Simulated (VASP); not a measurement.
NbN (space group P6_3/mmc): the measured cell of entry 1539168 of the Crystallography Open Database is

```cif
data_N2Nb2
_chemical_formula_sum 'N2 Nb2'
_space_group_name_H-M_alt 'P63/mmc'
_space_group_IT_number 194
_space_group_name_Hall '-P 6c 2c'
_cell_length_a 2.96700
_cell_length_b 2.96700
_cell_length_c 5.53800
_cell_angle_alpha 90.000
_cell_angle_beta 90.000
_cell_angle_gamma 120.000
loop_
_atom_site_label
_atom_site_type_symbol
_atom_site_symmetry_multiplicity
_atom_site_Wyckoff_symbol
_atom_site_fract_x
_atom_site_fract_y
_atom_site_fract_z
_atom_site_occupancy
N1 N 2 a 0.00000 0.00000 0.00000 1
Nb1 Nb 2 c 0.33333 0.66667 0.25000 1
```

These are SCAN meta-GGA, VASP's PBE PAW potentials (set 64) (plane waves; VASP) values and carry that method's errors. Numerical set-up: 520 eV cut-off, 13×13×6 Γ-centred mesh, tetrahedra with Blöchl corrections, potentials N Nb_sv.

The calculation is for a static lattice at zero pressure; the measurement, whose temperature isn't given here, holds thermal and zero-point expansion. The entry's conditions were not checked, so it may have been measured under pressure.

Q: How far does the relaxed conventional cell lie from the measured one?

A: 
```json
[
 {"": "a (Å)", "measured": "2.967", "computed": "2.964", "difference": "-0.1 %"},
 {"": "c (Å)", "measured": "5.538", "computed": "5.571", "difference": "+0.6 %"},
 {"": "V (Å³/atom)", "measured": "10.56", "computed": "10.60", "difference": "+0.4 %"}
]
```

The structure comes from a measured NbN entry (P6_3/mmc) of the Crystallography Open Database, whose conditions weren't checked. It was relaxed first. Symmetry was kept, so distortions that lower it aren't found.
